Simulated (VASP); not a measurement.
OSZICAR of a VASP run on MoTe2:

### OSZICAR
```
       N       E                     dE             d eps       ncg     rms          rms(c)
DAV:   1     0.425802156991E+03    0.42580E+03   -0.19552E+04   344   0.917E+02
DAV:   2    -0.192799313319E+02   -0.44508E+03   -0.43694E+03   520   0.190E+02
DAV:   3    -0.720358754766E+02   -0.52756E+02   -0.52333E+02   408   0.734E+01
DAV:   4    -0.748187967471E+02   -0.27829E+01   -0.27718E+01   533   0.181E+01
DAV:   5    -0.748941160406E+02   -0.75319E-01   -0.75190E-01   544   0.348E+00    0.318E+01
DAV:   6    -0.732015254093E+02    0.16926E+01   -0.16939E+01   504   0.124E+01    0.137E+01
DAV:   7    -0.731813466323E+02    0.20179E-01   -0.21801E+01   458   0.142E+01    0.105E+01
DAV:   8    -0.721731648738E+02    0.10082E+01   -0.41474E+00   512   0.637E+00    0.413E+00
DAV:   9    -0.721193106567E+02    0.53854E-01   -0.99142E-01   525   0.317E+00    0.118E+00
DAV:  10    -0.721082361810E+02    0.11074E-01   -0.71830E-02   496   0.942E-01    0.422E-01
DAV:  11    -0.721056664227E+02    0.25698E-02   -0.14275E-02   509   0.409E-01    0.346E-01
DAV:  12    -0.721047481077E+02    0.91832E-03   -0.53968E-03   472   0.240E-01    0.173E-01
DAV:  13    -0.721044818659E+02    0.26624E-03   -0.99731E-04   424   0.927E-02    0.716E-02
DAV:  14    -0.721046128346E+02   -0.13097E-03   -0.79140E-04   368   0.794E-02    0.344E-02
DAV:  15    -0.721048670965E+02   -0.25426E-03   -0.31030E-04   512   0.513E-02    0.669E-02
DAV:  16    -0.721049421475E+02   -0.75051E-04   -0.40256E-05   336   0.201E-02    0.469E-02
DAV:  17    -0.721050259468E+02   -0.83799E-04   -0.58577E-05   368   0.201E-02    0.977E-03
DAV:  18    -0.721051090544E+02   -0.83108E-04   -0.45888E-06   248   0.827E-03    0.932E-03
DAV:  19    -0.721051964248E+02   -0.87370E-04   -0.85079E-06   288   0.718E-03    0.107E-02
DAV:  20    -0.721052409124E+02   -0.44488E-04   -0.27143E-06   240   0.439E-03    0.431E-03
DAV:  21    -0.721052603615E+02   -0.19449E-04   -0.18191E-06   232   0.302E-03    0.224E-03
DAV:  22    -0.721052640990E+02   -0.37376E-05   -0.57902E-07   208   0.194E-03
   1 F= -.76897985E+02 E0= -.76897985E+02  d E =-.768980E+02
       N       E                     dE             d eps       ncg     rms          rms(c)
DAV:   1    -0.721094881918E+02   -0.42278E-02   -0.29742E-02   367   0.591E-01    0.156E-01
DAV:   2    -0.721095906252E+02   -0.10243E-03   -0.16020E-03   400   0.140E-01    0.801E-02
DAV:   3    -0.721095853404E+02    0.52848E-05   -0.52144E-05   346   0.287E-02    0.550E-02
DAV:   4    -0.721095774418E+02    0.78987E-05   -0.22595E-05   272   0.164E-02
   2 F= -.76899335E+02 E0= -.76899335E+02  d E =-.135031E-02
       N       E                     dE             d eps       ncg     rms          rms(c)
DAV:   1    -0.721162554086E+02   -0.66701E-02   -0.26590E-01   355   0.177E+00    0.459E-01
DAV:   2    -0.721172259602E+02   -0.97055E-03   -0.14364E-02   408   0.418E-01    0.237E-01
DAV:   3    -0.721172149456E+02    0.11015E-04   -0.50616E-04   477   0.857E-02    0.165E-01
DAV:   4    -0.721172244822E+02   -0.95366E-05   -0.47115E-04   469   0.611E-02    0.553E-02
DAV:   5    -0.721171800371E+02    0.44445E-04   -0.46493E-04   458   0.640E-02    0.251E-02
DAV:   6    -0.721171768655E+02    0.31716E-05   -0.22352E-05   261   0.179E-02
   3 F= -.76898045E+02 E0= -.76898045E+02  d E =-.605970E-04
       N       E                     dE             d eps       ncg     rms          rms(c)
DAV:   1    -0.721130216620E+02    0.41584E-02   -0.10610E-01   355   0.112E+00    0.291E-01
DAV:   2    -0.721134272908E+02   -0.40563E-03   -0.56610E-03   397   0.263E-01    0.152E-01
DAV:   3    -0.721134390843E+02   -0.11794E-04   -0.18944E-04   450   0.527E-02    0.107E-01
DAV:   4    -0.721134696853E+02   -0.30601E-04   -0.16256E-04   456   0.361E-02    0.311E-02
DAV:   5    -0.721134561514E+02    0.13534E-04   -0.16259E-04   416   0.383E-02    0.163E-02
DAV:   6    -0.721134557709E+02    0.38052E-06   -0.76134E-06   199   0.119E-02
   4 F= -.76899936E+02 E0= -.76899936E+02  d E =-.195145E-02
```

Problem. Which electronic solver shows in the log?

Solution. It is blocked Davidson (ALGO = Normal, or the opening steps of other solvers). The INCAR had ALGO = Normal.

Problem. Can the final energy be trusted as converged?

Solution. The run converged. It stopped with EDIFF = 1E-5, NELM = 100, NSW = 70 and EDIFFG = -0.03 after 4 ionic steps (PBE GGA with D3 dispersion (Becke-Johnson damping), plane waves, VASP's PBE PAW potentials (set 64)).

The cell is a thin slab with vacuum, built from MoTe2 (2H layered).
